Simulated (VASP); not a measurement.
Computed with vdW-DF2, VASP's PBE PAW potentials (set 64) (plane waves; VASP).

VASP ran on this input.

INCAR:
```
SYSTEM  =  VN
PREC  =  Accurate; ENCUT  =  520; LREAL  =  .FALSE.
LASPH  =  .TRUE.
EDIFF  =  1E-7; NELM  =  100; ALGO  =  Normal
LMAXMIX  =  4
ISMEAR  =  -5
GGA  =  ML; LUSE_VDW  =  .TRUE.; AGGAC  =  0.0
ZAB_VDW  =  -1.8867
ISIF  =  2
LWAVE  =  .FALSE.; LCHARG  =  .TRUE.; LORBIT  =  11
NEDOS  =  601
```

### KPOINTS
```
kpoints
0
Gamma
  17 17 17
```

File POSCAR:
```
VN
1
    0.0000000000     2.1019274046     2.1019274046
    2.1019274046     0.0000000000     2.1019274046
    2.1019274046     2.1019274046     0.0000000000
V N
1 1
Direct
  0.0000000000   0.0000000000   0.0000000000
  0.5000000000   0.5000000000   0.5000000000
```

POTCAR, in this order: V_sv N (PBE.64 set). Program: vasp_std.

Output of the run:

OUTCAR:
```
 ion  position               nearest neighbor table
   1  0.000  0.000  0.000-   2 2.10   2 2.10   2 2.10   2 2.10   2 2.10   2 2.10
   2  0.500  0.500  0.500-   1 2.10   1 2.10   1 2.10   1 2.10   1 2.10   1 2.10
  LATTYP: Found a face centered cubic cell.
 ALAT       =     4.2038548092
 Subroutine PRICEL returns:
 Original cell was already a primitive cell.
 Subroutine GETGRP returns: Found 48 space group operations
The static configuration has the point symmetry O_h .
The dynamic configuration has the point symmetry O_h .
 Subroutine INISYM returns: Found 48 space group operations
 Subroutine IBZKPT returns following result:
 Found    165 irreducible k-points:

 Following reciprocal coordinates:
            Coordinates               Weight
  0.000000  0.000000  0.000000      1.000000
  0.058824  0.000000  0.000000      8.000000
  0.117647  0.000000  0.000000      8.000000
  0.176471  0.000000  0.000000      8.000000
  0.235294  0.000000  0.000000      8.000000
  0.294118  0.000000  0.000000      8.000000
  0.352941  0.000000  0.000000      8.000000
  0.411765  0.000000  0.000000      8.000000
  0.470588  0.000000  0.000000      8.000000
  0.058824  0.058824  0.000000      6.000000
  0.117647  0.058824  0.000000     24.000000
  0.176471  0.058824  0.000000     24.000000
  0.235294  0.058824  0.000000     24.000000
  0.294118  0.058824  0.000000     24.000000
  0.352941  0.058824  0.000000     24.000000
  0.411765  0.058824  0.000000     24.000000
  0.470588  0.058824  0.000000     24.000000
 -0.470588  0.058824  0.000000     24.000000
 -0.411765  0.058824  0.000000     24.000000
 -0.352941  0.058824  0.000000     24.000000
 -0.294118  0.058824  0.000000     24.000000
 -0.235294  0.058824  0.000000     24.000000
 -0.176471  0.058824  0.000000     24.000000
 -0.117647  0.058824  0.000000     24.000000
 -0.058824  0.058824  0.000000     12.000000
  0.117647  0.117647  0.000000      6.000000
  0.176471  0.117647  0.000000     24.000000
  0.235294  0.117647  0.000000     24.000000
  0.294118  0.117647  0.000000     24.000000
  0.352941  0.117647  0.000000     24.000000
  0.411765  0.117647  0.000000     24.000000
  0.470588  0.117647  0.000000     24.000000
 -0.470588  0.117647  0.000000     24.000000
 -0.411765  0.117647  0.000000     24.000000
 -0.352941  0.117647  0.000000     24.000000
 -0.294118  0.117647  0.000000     24.000000
 -0.235294  0.117647  0.000000     24.000000
 -0.176471  0.117647  0.000000     24.000000
 -0.117647  0.117647  0.000000     12.000000
  0.176471  0.176471  0.000000      6.000000
   k-points           NKPTS =    165   k-points in BZ     NKDIM =    165   number of bands    NBANDS=     13
   number of dos      NEDOS =    601   number of ions     NIONS =      2
   total plane-waves  NPLWV =  13824
   dimension x,y,z NGX =    24 NGY =   24 NGZ =   24
   dimension x,y,z NGXF=    48 NGYF=   48 NGZF=   48
   ions per type =               1   1
   PREC   = accura    normal or accurate (medium, high low for compatibility)
   ISTART =      0    job   : 0-new  1-cont  2-samecut
   ICHARG =      2    charge: 1-file 2-atom 10-const
   ISPIN  =      1    spin polarized calculation?
   LNONCOLLINEAR =      F non collinear calculations
   LSORBIT =      F    spin-orbit coupling
   INIWAV =      1    electr: 0-lowe 1-rand  2-diag
   ENCUT  =  520.0 eV  38.22 Ry    6.18 a.u.   5.53  5.53  5.53*2*pi/ulx,y,z
   NELM   =    100;   NELMIN=  2; NELMDL= -5     # of ELM steps
   EDIFF  = 0.1E-06   stopping-criterion for ELM
   LREAL  =      F    real-space projection
   NLSPLINE    = F    spline interpolate recip. space projectors
   LMAXMIX     =    4 max onsite mixed and CHGCAR
...
```

OSZICAR:
```
       N       E                     dE             d eps       ncg     rms          rms(c)
DAV:   1     0.155028236618E+03    0.15503E+03   -0.10068E+04  4290   0.156E+03
DAV:   2    -0.115780684811E+02   -0.16661E+03   -0.16166E+03  4710   0.422E+02
DAV:   3    -0.196653154629E+02   -0.80872E+01   -0.80114E+01  4706   0.954E+01
DAV:   4    -0.197871273743E+02   -0.12181E+00   -0.12173E+00  4965   0.110E+01
DAV:   5    -0.197886114960E+02   -0.14841E-02   -0.14820E-02  4692   0.113E+00    0.257E+01
DAV:   6    -0.154731080032E+02    0.43155E+01   -0.39039E+01  5169   0.739E+01    0.125E+01
DAV:   7    -0.139167695129E+02    0.15563E+01   -0.14032E+01  4856   0.446E+01    0.906E+00
DAV:   8    -0.137326883314E+02    0.18408E+00   -0.55648E-01  4445   0.987E+00    0.428E+00
DAV:   9    -0.137176115350E+02    0.15077E-01   -0.22189E-01  5587   0.561E+00    0.987E-01
DAV:  10    -0.137046515818E+02    0.12960E-01   -0.43022E-02  4641   0.293E+00    0.203E-01
DAV:  11    -0.137054881245E+02   -0.83654E-03   -0.20409E-03  4540   0.530E-01    0.276E-01
DAV:  12    -0.137051268236E+02    0.36130E-03   -0.38567E-03  4699   0.901E-01    0.123E-01
DAV:  13    -0.137049797949E+02    0.14703E-03   -0.47438E-04  4588   0.311E-01    0.153E-02
DAV:  14    -0.137049844275E+02   -0.46326E-05   -0.26540E-05  4310   0.532E-02    0.473E-03
DAV:  15    -0.137049870125E+02   -0.25850E-05   -0.67263E-06  4520   0.307E-02    0.633E-03
DAV:  16    -0.137049856529E+02    0.13596E-05   -0.16097E-06  4376   0.191E-02    0.269E-03
DAV:  17    -0.137049857854E+02   -0.13254E-06   -0.17069E-07  3950   0.411E-03    0.106E-03
DAV:  18    -0.137049857727E+02    0.12695E-07   -0.67547E-09  2145   0.721E-04
   1 F= -.13704986E+02 E0= -.13704986E+02  d E =0.000000E+00
```

### OUTCAR
```
------------------------ aborting loop because EDIFF is reached ----------------------------------------
  FORCE on cell =-STRESS in cart. coord.  units (eV):
  Direction    XX          YY          ZZ          XY          YZ          ZX
  --------------------------------------------------------------------------------------
  Total        0.0037077      0.0037077      0.0037077     -0.0000000     -0.0000000      0.0000000
  in kB        0.3198424      0.3198424      0.3198424     -0.0000000     -0.0000000      0.0000000
  external PRESSURE =       0.3198424 kB  Pullay stress =       0.0000000 kB
  volume of cell :       18.57
      direct lattice vectors                 reciprocal lattice vectors
     0.000000000  2.101927405  2.101927405    -0.237876912  0.237876912  0.237876912
     2.101927405  0.000000000  2.101927405     0.237876912 -0.237876912  0.237876912
     2.101927405  2.101927405  0.000000000     0.237876912  0.237876912 -0.237876912
  FREE ENERGIE OF THE ION-ELECTRON SYSTEM (eV)
  ---------------------------------------------------
  free  energy   TOTEN  =       -13.7049857727 eV

  energy  without entropy=      -13.7049857727  energy(sigma->0) =      -13.70498577

 total charge

# of ion       s       p       d       tot
------------------------------------------
    1        2.219   6.236   3.103  11.558
    2        1.254   2.528   0.000   3.782
--------------------------------------------------
tot          3.474   8.764   3.103  15.341
```
(Selected blocks of OUTCAR.)

**OUTCAR**
```
 val. band max:       11.0766127599   @ k =  -0.1176   0.1765   0.0588

 cond. band min:      10.8513904985   @ k =   0.1176   0.1176   0.0000


 Fermi energy:        11.0551067173

 k-point     1 :       0.0000    0.0000    0.0000
  band No.  band energies     occupation
      1     -54.4603      2.00000
      2     -28.1025      2.00000
      3     -28.1025      2.00000
      4     -28.1025      2.00000
      5      -6.1948      2.00000
      6       9.0135      2.00000
      7       9.0135      2.00000
      8       9.0135      2.00000
      9       9.7203      2.00000
     10       9.7203      2.00000
     11       9.7203      2.00000
     12      10.7468      2.30760
     13      10.7468      2.06252

 k-point     2 :       0.0588    0.0000    0.0000
  band No.  band energies     occupation
      1     -54.4584      2.00000
      2     -28.1156      2.00000
      3     -28.1037      2.00000
      4     -28.1037      2.00000
      5      -6.1321      2.00000
      6       8.5359      2.00000
      7       8.6384      2.00000
      8       8.6384      2.00000
      9       9.8283      2.00000
     10       9.8283      2.00000
     11      10.0158      2.00000
     12      11.1073      0.63180
     13      11.1073      0.13407

 k-point     3 :       0.1176    0.0000    0.0000
  band No.  band energies     occupation
      1     -54.4532      2.00000
      2     -28.1528      2.00000
      3     -28.1073      2.00000
      4     -28.1073      2.00000
      5      -5.9483      2.00000
      6       7.6824      2.00000
      7       7.9858      2.00000
      8       7.9858      2.00000
      9      10.0074      2.00000
     10      10.0074      2.00000
     11      10.3854      2.00000
     12      11.8528      0.00000
     13      11.8528      0.00000

 k-point     4 :       0.1765    0.0000    0.0000
  band No.  band energies     occupation
      1     -54.4453      2.00000
      2     -28.2090      2.00000
      3     -28.1128      2.00000
...
```

For a metal the tetrahedron method with Blöchl corrections gives inexact stress and forces.

The compound is VN in the rock salt structure, which distorts at low temperature. It was relaxed first. The run is not spin-polarised, so no magnetic state was tried. VASP warned that the highest band is occupied, so more bands are needed.
